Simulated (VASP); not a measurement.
Given:

```
CELL_PARAMETERS angstrom
      0.00000     2.20058     2.20058
      2.20058     0.00000     2.20058
      2.20058     2.20058     0.00000
ATOMIC_POSITIONS crystal
  Ta 0.00000 0.00000 0.00000
  C  0.50000 0.50000 0.50000
```

All values below come from revPBE GGA, VASP's PBE PAW potentials (set 64) (plane waves; VASP). Settings: 520 eV cut-off, 14×14×14 Γ-centred mesh, first-order Methfessel-Paxton smearing of 0.10 eV, potentials Ta_pv C.

Give the stress tensor in GPa (positive for a compressed cell).

```
22.20   0.00   0.00
 0.00  22.20   0.00
 0.00   0.00  22.20
```
The pressure is its mean diagonal, 22.20 GPa.

The compound is TaC in the rock salt structure. This cell is one point of a volume scan, at 0.94 of the reference volume. The electron count is odd and the run is not spin-polarised, which forces a metal.
